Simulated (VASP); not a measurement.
# Zr12H6C2O25 in VASP: single point with PBE

Aim: the single point of Zr12H6C2O25 with PBE.

Program: VASP 6.6.1. These are calculated values, not measurements. Logs are shortened: lines on timing, memory, paths and dates and some standing lists are left out, and cuts for length are marked.

### 1 The cell of the first run

The cell holds a slab with vacuum, 45 atoms: a = 6.817 Å, b = 7.376 Å, c = 23.593 Å, α = 90.00°, β = 90.00°, γ = 63.75°.

### 2 Single point, PBE

Input file INCAR:

```
PREC = Accurate
ENCUT = 520
EDIFF = 1E-6
ISMEAR = 0
SIGMA = 0.01
LREAL = Auto
LASPH = True
NELM = 100
ALGO = Normal
ISIF = 2
LWAVE = False
LCHARG = True
GGA = PE
LELF = True
LVHAR = True
NBANDS = 182
LUSENCCL = False
```

Input file KPOINTS:

```
Automatic mesh
0
Gamma
  2 2 1
```

Input file POSCAR:

```
Zr12H6C2O25
1.0
    6.8170930000      0.0000000000      0.0000000000
    3.2622270000      6.6155560000      0.0000000000
    0.0000000000      0.0000000000     23.5933890000
O Zr C H
25 12 2 6
Direct
    0.8336890000      0.9011230000      0.0258360000
    0.1954860000      0.0157290000      0.0422150000
    0.7592520000      0.5340030000      0.0488710000
    0.4380170000      0.1831090000      0.0728990000
    0.1628910000      0.5611700000      0.0841270000
    0.8416560000      0.2102760000      0.1081540000
    0.4054220000      0.7285500000      0.1148100000
    0.7672190000      0.8431560000      0.1311900000
    0.1341430000      0.2732630000      0.1613730000
    0.4959400000      0.3878680000      0.1777530000
    0.0597060000      0.9061430000      0.1844090000
    0.7384710000      0.5552480000      0.2084370000
    0.4633450000      0.9333100000      0.2196640000
    0.1421100000      0.5824150000      0.2436920000
    0.7058760000      0.1006900000      0.2503480000
    0.0676730000      0.2152950000      0.2667280000
    0.4345970000      0.6454020000      0.2969110000
    0.7963940000      0.7600080000      0.3132910000
    0.3601600000      0.2782820000      0.3199470000
    0.0389250000      0.9273880000      0.3439740000
    0.7637990000      0.3054490000      0.3552020000
    0.4425640000      0.9545550000      0.3792300000
    0.0063300000      0.4728290000      0.3858860000
    0.3681270000      0.5874350000      0.4022660000
    0.9119980000      0.0880010000      0.4090920000
    0.5575010000      0.8751870000      0.0636700000
    0.0838220000      0.3201840000      0.0755430000
    0.5170860000      0.4240950000      0.0814820000
    0.0434070000      0.8690920000      0.0933560000
    0.8579550000      0.2473260000      0.1992070000
    0.3842760000      0.6923240000      0.2110810000
    0.8175400000      0.7962340000      0.2170200000
    0.3438610000      0.2412320000      0.2288940000
    0.1584090000      0.6194660000      0.3347450000
    0.6847300000      0.0644630000      0.3466190000
    0.1179950000      0.1683740000      0.3525580000
    0.6443150000      0.6133710000      0.3644320000
    0.9226600000      0.0595150000      0.4687400000
    0.6998870000      0.0916770000      0.4906190000
    1.0414520000     -0.0978630000      0.4770200000
    0.9640140000      0.1747940000      0.4874780000
    0.5741010000      0.2323640000      0.4735050000
    0.6674610000     -0.0339960000      0.4773040000
    0.6981200000      0.0997620000      0.5367580000
    1.3515020000     -0.4295570000      0.4429040000
```

Potentials or basis: VASP PAW PBE potentials, release 64 (O, Zr_sv, C, H).

Run with:

```
$ cat potpaw_PBE.64/O/POTCAR potpaw_PBE.64/Zr_sv/POTCAR potpaw_PBE.64/C/POTCAR potpaw_PBE.64/H/POTCAR > POTCAR
$ mpirun -np 1 vasp_std > vasp.out
```

OUTCAR:

```text
PREC = Accurate
   ENCUT = 520
   EDIFF = 1E-6
   ISMEAR = 0
   LREAL = Auto
   LASPH = True
   NELM = 100
   ISIF = 2
   GGA = PE

 ion  position               nearest neighbor table
   1  0.834  0.901  0.026-  29 2.08  26 2.17
   2  0.195  0.016  0.042-  29 2.17  27 2.17  26 2.27
   3  0.759  0.534  0.049-  27 2.17  28 2.27  26 2.30
   4  0.438  0.183  0.073-  26 2.06  28 2.08  27 2.17
   5  0.163  0.561  0.084-  29 2.06  27 2.08  28 2.17
   6  0.842  0.210  0.108-  28 2.17  30 2.17  27 2.27  29 2.30
   7  0.405  0.729  0.115-  26 2.17  28 2.17  29 2.27  31 2.30
   8  0.767  0.843  0.131-  32 2.06  26 2.08  29 2.17
   9  0.134  0.273  0.161-  27 2.06  33 2.08  30 2.17
  10  0.496  0.388  0.178-  33 2.17  31 2.17  30 2.27  28 2.30
  11  0.060  0.906  0.184-  31 2.17  29 2.17  32 2.27  30 2.30
  12  0.738  0.555  0.208-  30 2.06  32 2.08  31 2.17
  13  0.463  0.933  0.220-  33 2.06  31 2.08  32 2.17
  14  0.142  0.582  0.244-  32 2.17  34 2.17  31 2.27  33 2.30
  15  0.706  0.101  0.250-  30 2.17  32 2.17  33 2.27  35 2.30
  16  0.068  0.215  0.267-  36 2.06  30 2.08  33 2.17
  17  0.435  0.645  0.297-  31 2.06  37 2.08  34 2.17
  18  0.796  0.760  0.313-  37 2.17  35 2.17  34 2.27  32 2.30
  19  0.360  0.278  0.320-  35 2.17  33 2.17  36 2.27  34 2.30
  20  0.039  0.927  0.344-  25 1.90  34 2.06  36 2.08  35 2.17
  21  0.764  0.305  0.355-  25 1.94  37 2.06  35 2.08  36 2.17
  22  0.443  0.955  0.379-  36 2.17  35 2.27  37 2.30
  23  0.006  0.473  0.386-  34 2.17  36 2.17  37 2.27
  24  0.368  0.587  0.402-  45 0.98  34 2.08  37 2.17
  25  0.912  0.088  0.409-  38 1.42  20 1.90  21 1.94  36 2.20  35 2.20
  26  0.558  0.875  0.064-   4 2.06   8 2.08   7 2.17   1 2.17   2 2.27   3 2.30  29 3.37  27 3.45
                            28 3.48  29 3.59
  27  0.084  0.320  0.076-   9 2.06   5 2.08   3 2.17   4 2.17   2 2.17   6 2.27  28 3.37  30 3.45
                            26 3.45  29 3.48  28 3.59
  28  0.517  0.424  0.081-   4 2.08   6 2.17   5 2.17   7 2.17   3 2.27  10 2.30  27 3.37  29 3.45
                            26 3.48  30 3.48  31 3.54  27 3.59
  29  0.043  0.869  0.093-   5 2.06   1 2.08   2 2.17   8 2.17  11 2.17   7 2.27   6 2.30  26 3.37
                            32 3.45  28 3.45  27 3.48  31 3.48  30 3.54  26 3.59
  30  0.858  0.247  0.199-  12 2.06  16 2.08  15 2.17   9 2.17   6 2.17  10 2.27  11 2.30  33 3.37
                            27 3.45  31 3.45  32 3.48  28 3.48  29 3.54  33 3.59
  31  0.384  0.692  0.211-  17 2.06  13 2.08  11 2.17  12 2.17  10 2.17  14 2.27   7 2.30  32 3.37
                            34 3.45  30 3.45  33 3.48  29 3.48  28 3.54  32 3.59
  32  0.818  0.796  0.217-   8 2.06  12 2.08  14 2.17  13 2.17  15 2.17  11 2.27  18 2.30  31 3.37
                            29 3.45  33 3.45  30 3.48  34 3.48  35 3.54  31 3.59
  33  0.344  0.241  0.229-  13 2.06   9 2.08  10 2.17  16 2.17  19 2.17  15 2.27  14 2.30  30 3.37
                            36 3.45  32 3.45  31 3.48  35 3.48  34 3.54  30 3.59
  34  0.158  0.619  0.335-  20 2.06  24 2.08  23 2.17  17 2.17  14 2.17  18 2.27  19 2.30  37 3.37
                            31 3.45  35 3.45  36 3.48  32 3.48  33 3.54  37 3.59
  35  0.685  0.064  0.347-  21 2.08  19 2.17  20 2.17  18 2.17  25 2.20  22 2.27  15 2.30  36 3.37
                            34 3.45  37 3.48  33 3.48  32 3.54  36 3.59
  36  0.118  0.168  0.353-  16 2.06  20 2.08  22 2.17  21 2.17  23 2.17  25 2.20  19 2.27  35 3.37
                            33 3.45  37 3.45  34 3.48  35 3.59
  37  0.644  0.613  0.364-  21 2.06  17 2.08  18 2.17  24 2.17  23 2.27  22 2.30  34 3.37  36 3.45
                            35 3.48  34 3.59
  38  0.923  0.060  0.469-  41 1.10  40 1.10  25 1.42  39 1.52
  39  0.700  0.092  0.491-  44 1.09  43 1.09  42 1.09  38 1.52
  40  0.041  0.902  0.477-  38 1.10
  41  0.964  0.175  0.487-  38 1.10
  42  0.574  0.232  0.474-  39 1.09
  43  0.667  0.966  0.477-  39 1.09
  44  0.698  0.100  0.537-  39 1.09
  45  0.352  0.570  0.443-  24 0.98

  LATTYP: Found a simple monoclinic cell.
 ALAT       =     6.8170930000
 B/A-ratio  =     3.4609164053
 C/A-ratio  =     1.0820092899
 COS(beta)  =    -0.4422664237

  Lattice vectors:

 A1 = (   6.8170930000,   0.0000000000,   0.0000000000)
 A2 = (   0.0000000000,   0.0000000000,  23.5933890000)
 A3 = (  -3.2622270000,  -6.6155560000,   0.0000000000)

Analysis of symmetry for initial positions (statically):
=====================================================================
 Subroutine PRICEL returns:
 Original cell was already a primitive cell.

 Routine SETGRP: Setting up the symmetry group for a
 simple monoclinic supercell.

 Subroutine GETGRP returns: Found  1 space group operations
 (whereof  1 operations were pure point group operations)
 out of a pool of  4 trial point group operations.

The static configuration has the point symmetry C_1 .

[... 133 lines left out ...]
 generate k-points for:    2    2    1

 Generating k-lattice:

  Cartesian coordinates                     Fractional coordinates (reciprocal lattice)
     0.073345046 -0.036167510  0.000000000     0.500000000  0.000000000  0.000000000
     0.000000000  0.075579437  0.000000000     0.000000000  0.500000000  0.000000000
     0.000000000  0.000000000  0.042384754     0.000000000  0.000000000  1.000000000

  Length of vectors
     0.081777653  0.075579437  0.042384754

  Shift w.r.t. Gamma in fractional coordinates (k-lattice)
     0.000000000  0.000000000  0.000000000

 Subroutine IBZKPT returns following result:
 ===========================================

 Found      4 irreducible k-points:

 Following reciprocal coordinates:
            Coordinates               Weight
  0.000000  0.000000  0.000000      1.000000
  0.500000  0.000000  0.000000      1.000000
  0.000000  0.500000  0.000000      1.000000
  0.500000  0.500000  0.000000      1.000000
   k-points           NKPTS =      4   k-points in BZ     NKDIM =      4   number of bands    NBANDS=    182
   number of dos      NEDOS =    301   number of ions     NIONS =     45
   total plane-waves  NPLWV = 544320
   dimension x,y,z NGX =    54 NGY =   56 NGZ =  180
   dimension x,y,z NGXF=   108 NGYF=  112 NGZF=  360
   ions per type =              25  12   2   6
   NGX,Y,Z   is equivalent  to a cutoff of  13.17, 12.62, 12.68 a.u.
   NGXF,Y,Z  is equivalent  to a cutoff of  26.34, 25.24, 25.37 a.u.
 SYSTEM =  unknown system
   PREC   = accura    normal or accurate (medium, high low for compatibility)
   ISTART =      0    job   : 0-new  1-cont  2-samecut
   ICHARG =      2    charge: 1-file 2-atom 10-const
   ISPIN  =      1    spin polarized calculation?
   LNONCOLLINEAR =      F non collinear calculations
   LSORBIT =      F    spin-orbit coupling
   LASPH  =      T    aspherical Exc in radial PAW
   ENCUT  =  520.0 eV  38.22 Ry    6.18 a.u.  12.68 13.71 43.87*2*pi/ulx,y,z
   NELM   =    100;   NELMIN=  2; NELMDL= -5     # of ELM steps
   EDIFF  = 0.1E-05   stopping-criterion for ELM
   LREAL  =      T    real-space projection
   EDIFFG = 0.1E-04   stopping-criterion for IOM
   NSW    =      0    number of steps for IOM
   IBRION =     -1    ionic relax: 0-MD 1-quasi-New 2-CG
   NFREE  =      0    steps in history (QN), initial steepest desc. (CG)
   ISIF   =      2    stress and relaxation
   ISYM   =      2    0-nonsym 1-usesym 2-fastsym
   POTIM  = 0.5000    time-step for ionic-motion
   TEBEG  =    0.0;   TEEND  =   0.0 temperature during run
   PSTRESS=    0.0 pullay stress
   NELECT =     308.0000    total number of electrons
   NUPDOWN=      -1.0000    fix difference up-down
   EMIN   =  10.00;   EMAX   =-10.00  energy-range for DOS
   EFERMI =   0.00;   METHOD = LEGACY
   ISMEAR =     0;   SIGMA  =   0.01  broadening in eV -4-tet -1-fermi 0-gaus
   EFERMI_NEDOS =   21; number of points for ismear=-14 and -15
   IALGO  =     38    algorithm
   IMIX   =      4    mixing-type and parameters
     AMIX     =   0.40;   BMIX     =  1.00
     AMIX_MAG =   1.60;   BMIX_MAG =  1.00
  volume/ion in A,a.u.               =      23.65       159.57
  Fermi-wavevector in a.u.,A,eV,Ry     =   1.082945  2.046469 15.956506  1.172770
  Thomas-Fermi vector in A             =   2.218999
   LORBIT       =      0    0 simple, 1 ext, 2 COOP (PROOUT), +10 PAW based schemes
   GGA     = PE    functional components
   LHFCALC =     F    Hartree Fock is set to
   AEXX    =    0.0000 exact exchange contribution
   IVDW    =     0    specifies the selected vdW correction
   LEPSILON=     F    determine dielectric tensor
   LRPA    =     F    only Hartree local field effects (RPA)
 non-spin polarized calculation
 Gauss-broadening in eV      SIGMA  =   0.01
  energy-cutoff  :      520.00
  volume of cell :     1064.03
 maximum number of plane-waves:     28692
 NGX is ok and might be reduce to    54
   NGX = 25   NGY = 27   NGZ = 87

 number of electron     308.0000000 magnetization

 Free energy of the ion-electron system (eV)
  ---------------------------------------------------
  ext. energy  EPLUGINS =         0.00000000
  ---------------------------------------------------
  free energy    TOTEN  =      -382.86974822 eV

  energy without entropy =     -382.86974822  energy(sigma->0) =     -382.86974822

 E-fermi :   1.3582     XC(G=0):  -5.6844

 val. band max:        1.2034729328   @ k =   0.5000   0.5000   0.0000
 cond. band min:       2.5052213275   @ k =   0.5000   0.5000   0.0000
 fundamental gap:      1.3017483947
 Fermi energy:         1.3582335020

 k-point     1 :       0.0000    0.0000    0.0000
  band No.  band energies     occupation
      1     -49.3538      2.00000
      2     -48.8750      2.00000
      3     -48.7962      2.00000
      4     -48.6939      2.00000
      5     -48.6070      2.00000
      6     -48.5724      2.00000
[... 665 lines left out ...]
    165       3.5767      0.00000
    166       3.6296      0.00000
 [bands above 166 left out]

------------------------ aborting loop because EDIFF is reached ----------------------------------------

  FORCE on cell =-STRESS in cart. coord.  units (eV):
  Direction    XX          YY          ZZ          XY          YZ          ZX
  --------------------------------------------------------------------------------------
  -------------------------------------------------------------------------------------
  Total      -21.0996286     -3.8325488      9.4392664     -0.1403042      0.9499550     -1.3625899
  in kB      -31.7708985     -5.7708845     14.2132347     -0.2112640      1.4304007     -2.0517284
  external PRESSURE =      -7.7761828 kB  Pullay stress =       0.0000000 kB

 VOLUME and BASIS-vectors are now :
 -----------------------------------------------------------------------------
  energy-cutoff  :      520.00
  volume of cell :     1064.03
      direct lattice vectors                 reciprocal lattice vectors
     6.817093000  0.000000000  0.000000000     0.146690092 -0.072335021  0.000000000
     3.262227000  6.615556000  0.000000000     0.000000000  0.151158875  0.000000000
     0.000000000  0.000000000 23.593389000     0.000000000  0.000000000  0.042384754

 POSITION                                       TOTAL-FORCE (eV/Angst)
 -----------------------------------------------------------------------------------
      8.62300      5.96143      0.60956        -1.138736     -0.345542      1.315506
      1.38396      0.10406      0.99599         0.903153      0.443415      0.459591
      6.91793      3.53273      1.15303        -1.307524     -0.174960     -0.193256
      3.58335      1.21137      1.71993         0.431799      1.494696     -0.460514
      2.94111      3.71245      1.98484         0.863542     -1.112130     -0.839390
      6.42362      1.39109      2.55172        -0.338009      0.445077      0.288463
[... 37 lines left out ...]
      5.08460      0.65998     12.66394        -0.248401     -0.014940      0.347751
      4.25714      3.77380     10.44961        -0.158194      0.089669     -0.556716
 -----------------------------------------------------------------------------------
    total drift:                               -0.019495      0.003706      0.022173

  FREE ENERGIE OF THE ION-ELECTRON SYSTEM (eV)
  ---------------------------------------------------
  free  energy   TOTEN  =      -382.8697482230 eV

  energy  without entropy=     -382.8697482230  energy(sigma->0) =     -382.86974822
```

It took 5 min on 1 × NVIDIA H100 80GB with 1 thread of Intel Xeon Platinum 8481C at 2.70GHz (Sapphire Rapids), shared host; peak memory 2 GiB.

What came out:

```
Free energy            : -382.8697 eV
Largest force          : 7.972 eV/Å
Band gap on the k mesh : 1.30 eV
```

Forces in eV/Å, atoms in the order of the input:
```
O   -1.139 -0.346  1.316
O    0.903  0.443  0.460
O   -1.308 -0.175 -0.193
O    0.432  1.495 -0.461
O    0.864 -1.112 -0.839
O   -0.338  0.445  0.288
O   -0.055 -0.737  0.064
O   -0.680  0.138  0.509
O   -0.066  0.158 -0.511
O    0.110 -0.019 -0.880
O    0.019  0.037  0.323
O   -0.067 -0.050  0.006
O   -0.026  0.029 -0.008
O    0.086 -0.178 -0.122
O   -0.118  0.119  0.478
O    0.044 -0.063 -0.042
O    0.571 -0.228  0.611
O   -0.092  0.006  0.116
O    0.436  0.122 -0.187
O    0.382 -3.897 -5.091
O   -1.104  4.555 -3.661
O    1.038 -0.377  0.284
O   -0.481  0.363 -0.110
O    0.772 -0.125  1.757
O   -0.783 -0.418  7.923
Zr   2.656 -0.574 -0.517
Zr  -1.487 -0.857  0.710
Zr   1.377 -0.280  2.026
Zr  -1.246  1.315 -2.425
Zr   0.115 -0.114  0.017
Zr  -0.081  0.395 -0.034
Zr   0.144 -0.050 -0.068
Zr  -0.166 -0.102  0.430
Zr  -1.374  0.428 -0.739
Zr  -0.124  0.041 -0.497
Zr   0.352  0.065  0.179
Zr   0.641 -0.413 -1.464
C   -0.558  0.409 -0.672
C    0.473 -0.226  0.254
H    0.481 -0.149  0.628
H    0.388 -0.302  0.379
H   -0.214  0.265 -0.019
H   -0.370 -0.112 -0.009
H   -0.248 -0.015  0.348
H   -0.158  0.090 -0.557
```

Caveat: the k points lie up to 0.51 Å⁻¹ apart; there is no dipole correction, which matters where the two faces differ.
